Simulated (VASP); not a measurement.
# TlRuS3 (Pm-3m) in VASP: a series of runs

The runs below take TlRuS3 through single point, relaxation of cell and atoms, with PBE.

Everything below comes from runs of VASP 6.6.1. Logs are shortened: lines on timing, memory, paths and dates and some standing lists are left out, and cuts for length are marked.

## 1. The cell of the first run

The structure is cubic, space group Pm-3m (No. 221). The conventional cell has a = 4.717 Å, b = 4.717 Å, c = 4.717 Å, α = 90.00°, β = 90.00°, γ = 90.00°. Around Tl (site symmetry m-3m) lie 12 S at 3.34 Å. Around Ru (site symmetry m-3m) lie 6 S at 2.36 Å. Around S (site symmetry 4/mmm) lie 2 Ru at 2.36 Å.

The cell was built by a generator and needn't be a form met in nature.

## 2. Single point, PBE (species swapped into the NaNiH3 type (Pm-3m, No. 221))

Contents of INCAR:

```
PREC = Accurate
ENCUT = 520
EDIFF = 1E-6
ISMEAR = 0
SIGMA = 0.1
LREAL = F
LASPH = T
NELM = 60
ALGO = Normal
ISIF = 2
LWAVE = F
LCHARG = F
GGA = PE
NBANDS = 30
```

Contents of KPOINTS:

```
regular mesh
0
Gamma
  8 8 8
```

Contents of POSCAR:

```
TlRuS3
1.0
    4.7166718887      0.0000000000      0.0000000000
    0.0000000000      4.7166718887      0.0000000000
    0.0000000000      0.0000000000      4.7166718887
Tl Ru S
1 1 3
Direct
    0.5000000000      0.5000000000      0.5000000000
    0.0000000000      0.0000000000      0.0000000000
    0.5000000000      0.0000000000      0.0000000000
    0.0000000000      0.5000000000      0.0000000000
    0.0000000000      0.0000000000      0.5000000000
```

Potentials or basis: VASP PAW PBE potentials, release 64 (Tl_d, Ru_pv, S).

The run is started by

```console
$ cat potpaw_PBE.64/Tl_d/POTCAR potpaw_PBE.64/Ru_pv/POTCAR potpaw_PBE.64/S/POTCAR > POTCAR
$ mpirun -np 1 vasp_std > vasp.out
```

OUTCAR:

```text
PREC = Accurate
   ENCUT = 520
   EDIFF = 1E-6
   ISMEAR = 0
   LREAL = F
   LASPH = T
   NELM = 60
   ISIF = 2
   GGA = PE

 ion  position               nearest neighbor table
   1  0.500  0.500  0.500-   3 3.34   4 3.34   5 3.34   3 3.34   4 3.34   3 3.34   5 3.34   3 3.34
                             4 3.34   5 3.34   4 3.34   5 3.34
   2  0.000  0.000  0.000-   3 2.36   4 2.36   5 2.36   5 2.36   4 2.36   3 2.36
   3  0.500  0.000  0.000-   2 2.36   2 2.36   1 3.34   1 3.34   1 3.34   1 3.34
   4  0.000  0.500  0.000-   2 2.36   2 2.36   1 3.34   1 3.34   1 3.34   1 3.34
   5  0.000  0.000  0.500-   2 2.36   2 2.36   1 3.34   1 3.34   1 3.34   1 3.34

  LATTYP: Found a simple cubic cell.
 ALAT       =     4.7166718887

  Lattice vectors:

 A1 = (   4.7166718887,   0.0000000000,   0.0000000000)
 A2 = (   0.0000000000,   4.7166718887,   0.0000000000)
 A3 = (   0.0000000000,   0.0000000000,   4.7166718887)

Analysis of symmetry for initial positions (statically):
=====================================================================
 Subroutine PRICEL returns:
 Original cell was already a primitive cell.

 Routine SETGRP: Setting up the symmetry group for a
 simple cubic supercell.

 Subroutine GETGRP returns: Found 48 space group operations
 (whereof 48 operations were pure point group operations)
 out of a pool of 48 trial point group operations.

The static configuration has the point symmetry O_h .

Analysis of symmetry for dynamics (positions and initial velocities):
=====================================================================
 Subroutine PRICEL returns:
 Original cell was already a primitive cell.

 Routine SETGRP: Setting up the symmetry group for a
 simple cubic supercell.

 Subroutine GETGRP returns: Found 48 space group operations
 (whereof 48 operations were pure point group operations)
 out of a pool of 48 trial point group operations.

The dynamic configuration has the point symmetry O_h .

 Subroutine INISYM returns: Found 48 space group operations
 (whereof 48 operations are pure point group operations),
 and found     1 'primitive' translations

----------------------------------------------------------------------------------------

                                     Primitive cell

  volume of cell :     104.9318

  direct lattice vectors                    reciprocal lattice vectors
     4.716671889  0.000000000  0.000000000     0.212013900  0.000000000  0.000000000
     0.000000000  4.716671889  0.000000000     0.000000000  0.212013900  0.000000000
     0.000000000  0.000000000  4.716671889     0.000000000  0.000000000  0.212013900

  length of vectors
     4.716671889  4.716671889  4.716671889     0.212013900  0.212013900  0.212013900

  position of ions in fractional coordinates (direct lattice)
     0.500000000  0.500000000  0.500000000
     0.000000000  0.000000000  0.000000000
     0.500000000  0.000000000  0.000000000
     0.000000000  0.500000000  0.000000000
     0.000000000  0.000000000  0.500000000

  ion indices of the primitive-cell ions
   primitive index   ion index
                 1           1
                 2           2
                 3           3
                 4           4
                 5           5

----------------------------------------------------------------------------------------

 KPOINTS: regular mesh

Automatic generation of k-mesh.
 Grid dimensions read from file:
 generate k-points for:    8    8    8

 Generating k-lattice:

  Cartesian coordinates                     Fractional coordinates (reciprocal lattice)
     0.026501737  0.000000000  0.000000000     0.125000000  0.000000000  0.000000000
     0.000000000  0.026501737  0.000000000     0.000000000  0.125000000  0.000000000
     0.000000000  0.000000000  0.026501737     0.000000000  0.000000000  0.125000000

  Length of vectors
     0.026501737  0.026501737  0.026501737

  Shift w.r.t. Gamma in fractional coordinates (k-lattice)
     0.000000000  0.000000000  0.000000000

 Subroutine IBZKPT returns following result:
 ===========================================

 Found     35 irreducible k-points:

 Following reciprocal coordinates:
            Coordinates               Weight
  0.000000  0.000000  0.000000      1.000000
  0.125000  0.000000  0.000000      6.000000
  0.250000  0.000000  0.000000      6.000000
  0.375000  0.000000  0.000000      6.000000
  0.500000  0.000000  0.000000      3.000000
  0.125000  0.125000  0.000000     12.000000
[... 16 lines left out ...]
  0.375000  0.375000  0.125000     24.000000
  0.500000  0.375000  0.125000     24.000000
 [... further k-points ...]
   k-points           NKPTS =     35   k-points in BZ     NKDIM =     35   number of bands    NBANDS=     30
   number of dos      NEDOS =    301   number of ions     NIONS =      5
   total plane-waves  NPLWV =  46656
   dimension x,y,z NGX =    36 NGY =   36 NGZ =   36
   dimension x,y,z NGXF=    72 NGYF=   72 NGZF=   72
   ions per type =               1   1   3
   NGX,Y,Z   is equivalent  to a cutoff of  12.69, 12.69, 12.69 a.u.
   NGXF,Y,Z  is equivalent  to a cutoff of  25.38, 25.38, 25.38 a.u.
 SYSTEM =  unknown system
   PREC   = accura    normal or accurate (medium, high low for compatibility)
   ISTART =      0    job   : 0-new  1-cont  2-samecut
   ICHARG =      2    charge: 1-file 2-atom 10-const
   ISPIN  =      1    spin polarized calculation?
   LNONCOLLINEAR =      F non collinear calculations
   LSORBIT =      F    spin-orbit coupling
   LASPH  =      T    aspherical Exc in radial PAW
   ENCUT  =  520.0 eV  38.22 Ry    6.18 a.u.   8.77  8.77  8.77*2*pi/ulx,y,z
   NELM   =     60;   NELMIN=  2; NELMDL= -5     # of ELM steps
   EDIFF  = 0.1E-05   stopping-criterion for ELM
   LREAL  =      F    real-space projection
   EDIFFG = 0.1E-04   stopping-criterion for IOM
   NSW    =      0    number of steps for IOM
   IBRION =     -1    ionic relax: 0-MD 1-quasi-New 2-CG
   NFREE  =      0    steps in history (QN), initial steepest desc. (CG)
   ISIF   =      2    stress and relaxation
   ISYM   =      2    0-nonsym 1-usesym 2-fastsym
   POTIM  = 0.5000    time-step for ionic-motion
   TEBEG  =    0.0;   TEEND  =   0.0 temperature during run
   PSTRESS=    0.0 pullay stress
   NELECT =      45.0000    total number of electrons
   NUPDOWN=      -1.0000    fix difference up-down
   EMIN   =  10.00;   EMAX   =-10.00  energy-range for DOS
   EFERMI =   0.00;   METHOD = LEGACY
   ISMEAR =     0;   SIGMA  =   0.10  broadening in eV -4-tet -1-fermi 0-gaus
   EFERMI_NEDOS =   21; number of points for ismear=-14 and -15
   IALGO  =     38    algorithm
   IMIX   =      4    mixing-type and parameters
     AMIX     =   0.40;   BMIX     =  1.00
     AMIX_MAG =   1.60;   BMIX_MAG =  1.00
  volume/ion in A,a.u.               =      20.99       141.62
  Fermi-wavevector in a.u.,A,eV,Ry     =   1.234554  2.332968 20.736952  1.524123
  Thomas-Fermi vector in A             =   2.369239
   LORBIT       =      0    0 simple, 1 ext, 2 COOP (PROOUT), +10 PAW based schemes
   GGA     = PE    functional components
   LHFCALC =     F    Hartree Fock is set to
   AEXX    =    0.0000 exact exchange contribution
   IVDW    =     0    specifies the selected vdW correction
   LEPSILON=     F    determine dielectric tensor
   LRPA    =     F    only Hartree local field effects (RPA)
 non-spin polarized calculation
 Gauss-broadening in eV      SIGMA  =   0.10
  energy-cutoff  :      520.00
  volume of cell :      104.93
 maximum number of plane-waves:      2872
 NGX is ok and might be reduce to    36
   NGX = 17   NGY = 17   NGZ = 17

 number of electron      44.9999997 magnetization

 Free energy of the ion-electron system (eV)
  ---------------------------------------------------
  ext. energy  EPLUGINS =         0.00000000
  ---------------------------------------------------
  free energy    TOTEN  =       -23.07220145 eV

  energy without entropy =      -23.03575723  energy(sigma->0) =      -23.05397934

 E-fermi :   5.5414     XC(G=0): -10.3073

 val. band max:        5.5238659401   @ k =   0.3750   0.3750   0.1250
 cond. band min:       5.5440484298   @ k =   0.5000   0.3750   0.1250
 fundamental gap:      0.0201824897
 Fermi energy:         5.5414447402

 k-point     1 :       0.0000    0.0000    0.0000
  band No.  band energies     occupation
      1     -37.7279      2.00000
      2     -37.7279      2.00000
      3     -37.7279      2.00000
      4      -8.2058      2.00000
      5      -6.6072      2.00000
      6      -6.6072      2.00000
[... 22 lines left out ...]
     29      11.9167      0.00000
     30      12.0340      0.00000

 k-point     2 :       0.1250    0.0000    0.0000
  band No.  band energies     occupation
      1     -37.7282      2.00000
      2     -37.7279      2.00000
      3     -37.7279      2.00000
      4      -8.1410      2.00000
      5      -6.6132      2.00000
      6      -6.5953      2.00000
[... 22 lines left out ...]
     29      11.6559      0.00000
     30      11.6559      0.00000

 k-point     3 :       0.2500    0.0000    0.0000
  band No.  band energies     occupation
      1     -37.7290      2.00000
      2     -37.7279      2.00000
      3     -37.7279      2.00000
      4      -7.9675      2.00000
      5      -6.6433      2.00000
      6      -6.5659      2.00000
[... 22 lines left out ...]
     29      11.0270      0.00000
     30      12.0813      0.00000

 k-point     4 :       0.3750    0.0000    0.0000
  band No.  band energies     occupation
      1     -37.7299      2.00000
      2     -37.7279      2.00000
      3     -37.7279      2.00000
      4      -7.7570      2.00000
      5      -6.7090      2.00000
      6      -6.5354      2.00000
[... 616 lines left out ...]
     29      10.7954      0.00000
     30      14.0986      0.00000

 k-point    23 :       0.3750    0.3750    0.1250
  band No.  band energies     occupation
      1     -37.7298      2.00000
      2     -37.7298      2.00000
      3     -37.7282      2.00000
      4      -7.2755      2.00000
      5      -6.6044      2.00000
      6      -6.6040      2.00000
[... 22 lines left out ...]
     29      10.9607      0.00000
     30      13.2335      0.00000

 k-point    24 :       0.5000    0.3750    0.1250
  band No.  band energies     occupation
      1     -37.7302      2.00000
      2     -37.7298      2.00000
      3     -37.7281      2.00000
      4      -7.1843      2.00000
      5      -6.6237      2.00000
      6      -6.5907      2.00000
[... 22 lines left out ...]
     29      10.7836      0.00000
     30      13.6022      0.00000

 [... further k-points ...]

------------------------ aborting loop because EDIFF is reached ----------------------------------------

  FORCE on cell =-STRESS in cart. coord.  units (eV):
  Direction    XX          YY          ZZ          XY          YZ          ZX
  --------------------------------------------------------------------------------------
  -------------------------------------------------------------------------------------
  Total       -0.0747569     -0.0747569     -0.0747569      0.0000000     -0.0000000      0.0000000
  in kB       -1.1414454     -1.1414454     -1.1414454      0.0000000     -0.0000000      0.0000000
  external PRESSURE =      -1.1414454 kB  Pullay stress =       0.0000000 kB

 VOLUME and BASIS-vectors are now :
 -----------------------------------------------------------------------------
  energy-cutoff  :      520.00
  volume of cell :      104.93
      direct lattice vectors                 reciprocal lattice vectors
     4.716671889  0.000000000  0.000000000     0.212013900  0.000000000  0.000000000
     0.000000000  4.716671889  0.000000000     0.000000000  0.212013900  0.000000000
     0.000000000  0.000000000  4.716671889     0.000000000  0.000000000  0.212013900

 POSITION                                       TOTAL-FORCE (eV/Angst)
 -----------------------------------------------------------------------------------
      2.35834      2.35834      2.35834         0.000000      0.000000      0.000000
      0.00000      0.00000      0.00000         0.000000      0.000000      0.000000
      2.35834      0.00000      0.00000         0.000000      0.000000      0.000000
      0.00000      2.35834      0.00000         0.000000      0.000000      0.000000
      0.00000      0.00000      2.35834         0.000000      0.000000      0.000000
 -----------------------------------------------------------------------------------
    total drift:                                0.000000      0.000000      0.000000

  FREE ENERGIE OF THE ION-ELECTRON SYSTEM (eV)
  ---------------------------------------------------
  free  energy   TOTEN  =       -23.0722014493 eV

  energy  without entropy=      -23.0357572253  energy(sigma->0) =      -23.05397934
```

Run time: 33 s. Hardware: 1 thread of Intel Xeon 6975P-C (Granite Rapids), shared host; peak memory 0.27 GiB.

What came out:

| Property | Result |
| --- | --- |
| Free energy | -23.0722 eV |
| Pressure | -0.1 GPa |
| Band gap on the k mesh | none (metal or under the smearing width) |

## 3. Relaxation of cell and atoms, PBE (species swapped into the NaNiH3 type (Pm-3m, No. 221))

Contents of INCAR:

```
PREC = Accurate ; ENCUT = 600
EDIFF = 1E-7 ; ISMEAR = 0
SIGMA = 0.1 ; LREAL = False
LASPH = True ; NELM = 60
ALGO = Normal ; ISIF = 3
LWAVE = False ; LCHARG = False
GGA = PE ; IBRION = 2
NSW = 100 ; EDIFFG = -0.01
```

Contents of KPOINTS:

```
Automatic mesh
0
Gamma
  8 8 8
```

POSCAR: that of step 2 with these lines changed.

```diff
@@ -2,5 +2,5 @@
 1.0
-    4.7166718887      0.0000000000      0.0000000000
-    0.0000000000      4.7166718887      0.0000000000
-    0.0000000000      0.0000000000      4.7166718887
+    4.7132906228      0.0000000000      0.0000000000
+    0.0000000000      4.7132906228      0.0000000000
+    0.0000000000      0.0000000000      4.7132906228
 Tl Ru S
```

Potentials or basis: VASP PAW PBE potentials, release 64 (Tl_d, Ru_pv, S).

The run is started by

```console
$ cat potpaw_PBE.64/Tl_d/POTCAR potpaw_PBE.64/Ru_pv/POTCAR potpaw_PBE.64/S/POTCAR > POTCAR
$ mpirun -np 1 vasp_std > vasp.out
```

Wall time 70 s (1 thread of Intel Xeon 6975P-C (Granite Rapids), shared host); peak memory 0.34 GiB.

It converged, with:

```
Free energy                            : -23.0726 eV
Relaxed volume                         : 20.98 Å³/atom
Relaxed cell                           : a = 4.716 Å, b = 4.716 Å, c = 4.716 Å, α = 90.00°, β = 90.00°, γ = 90.00°
Space group after relaxing (to 0.05 Å) : Pm-3m (No. 221)
Energy gained by relaxing              : 0.0 meV/atom
Ionic steps                            : 2
Pressure after relaxing                : 0.0 GPa
Band gap on the k mesh                 : none (metal or under the smearing width)
```

Final structure:
```xyz
5
Lattice="4.7160 0.0000 0.0000 0.0000 4.7160 0.0000 0.0000 0.0000 4.7160" Properties=species:S:1:pos:R:3 pbc="T T T"
Tl    2.3580    2.3580    2.3580
Ru    0.0000    0.0000    0.0000
S     2.3580    0.0000    0.0000
S     0.0000    2.3580    0.0000
S     0.0000    0.0000    2.3580
```

Levels at points of the mesh, in eV from the Fermi level:
```csv
k point,band 18,band 19,band 20,band 21,band 22,band 23,band 24,band 25,band 26,band 27
"(0.00, 0.00, 0.00)",-2.36,-1.24,-1.24,-1.24,-0.83,-0.83,-0.70,-0.70,-0.70,5.30
"(0.50, 0.00, 0.00)",-2.35,-1.60,-0.82,-0.69,-0.69,-0.24,0.22,0.22,1.39,3.14
"(0.50, 0.50, 0.00)",-2.61,-2.48,-2.48,0.23,0.23,0.44,0.44,0.85,3.20,5.03
"(0.50, 0.50, 0.50)",-4.41,-0.17,-0.17,-0.17,0.21,0.21,0.21,5.37,5.37,6.71
```

## 4. Single point, PBE, collinear spin, typed start (species swapped into the NaNiH3 type (Pm-3m, No. 221))

Contents of INCAR:

```
SYSTEM = TlRuS3
PREC = Accurate
ENCUT = 520
EDIFF = 1E-7
ISMEAR = 0
SIGMA = 0.1
LREAL = .False.
LASPH = .True.
NELM = 150
ALGO = Normal
ISIF = 2
LWAVE = .False.
LCHARG = .False.
ISPIN = 2
MAGMOM = 0 1 0 0 0
LORBIT = 11
LMAXMIX = 4
GGA = PE
NBANDS = 34
```

Contents of KPOINTS:

```
Automatic mesh
0
Gamma
  4 4 4
  0 0 0
```

POSCAR is that of step 3.

The run is started by

```console
$ cat potpaw_PBE.64/Tl_d/POTCAR potpaw_PBE.64/Ru_pv/POTCAR potpaw_PBE.64/S/POTCAR > POTCAR
$ mpirun -np 1 vasp_std > vasp.out
```

It took 27 s on 1 thread of Intel Xeon 6975P-C (Granite Rapids), shared host; peak memory 0.27 GiB.

Results (log left out):

- Free energy: -23.0787 eV
- Pressure: 0.0 GPa
- Band gap on the k mesh: none (metal or under the smearing width)
- Net moment: 0.00 μB per cell
- Valence electrons inside the program's atomic spheres: Tl 11.08; Ru 12.51; S 3.65

Levels at points of the mesh, in eV from the Fermi level:
Spin up:
```tsv
k point	band 18	band 19	band 20	band 21	band 22	band 23	band 24	band 25	band 26	band 27
(0.00, 0.00, 0.00)	-2.31	-1.20	-1.20	-1.20	-0.77	-0.77	-0.64	-0.64	-0.64	5.37
(0.50, 0.00, 0.00)	-2.29	-1.57	-0.76	-0.64	-0.64	-0.20	0.26	0.26	1.45	3.18
(0.50, 0.50, 0.00)	-2.56	-2.45	-2.45	0.27	0.29	0.49	0.49	0.90	3.23	5.06
(0.50, 0.50, 0.50)	-4.39	-0.12	-0.12	-0.12	0.25	0.25	0.25	5.45	5.45	6.75
```
Spin down:
```tsv
k point	band 18	band 19	band 20	band 21	band 22	band 23	band 24	band 25	band 26	band 27
(0.00, 0.00, 0.00)	-2.31	-1.20	-1.20	-1.20	-0.77	-0.77	-0.64	-0.64	-0.64	5.37
(0.50, 0.00, 0.00)	-2.29	-1.57	-0.76	-0.64	-0.64	-0.20	0.26	0.26	1.45	3.18
(0.50, 0.50, 0.00)	-2.56	-2.45	-2.45	0.27	0.29	0.49	0.49	0.90	3.23	5.06
(0.50, 0.50, 0.50)	-4.39	-0.12	-0.12	-0.12	0.25	0.25	0.25	5.45	5.45	6.75
```

The run has no spin-orbit coupling, so splittings on Tl are missing.

## 5. Summary

| task | spin | cell | k mesh | cutoff (eV) | gap on the mesh (eV) | pressure (GPa) |
| --- | --- | --- | --- | --- | --- | --- |
| single point | off | species swapped into the NaNiH3 type (Pm-3m, No. 221) | 8 × 8 × 8 | 520 | none | -0.1 |
| relaxation of cell and atoms | off | relaxed from: species swapped into the NaNiH3 type (Pm-3m, No. 221) | 8 × 8 × 8 | 600 | none | 0.0 |
| single point | collinear, typed start | species swapped into the NaNiH3 type (Pm-3m, No. 221) | 4 × 4 × 4 | 520 | none | 0.0 |

Alike in all rows: level PBE; potentials or basis VASP PAW PBE potentials, release 64 (Tl_d, Ru_pv, S); smearing gaussian 0.1 eV.

Absolute energies hang on the potentials; compare differences alone.
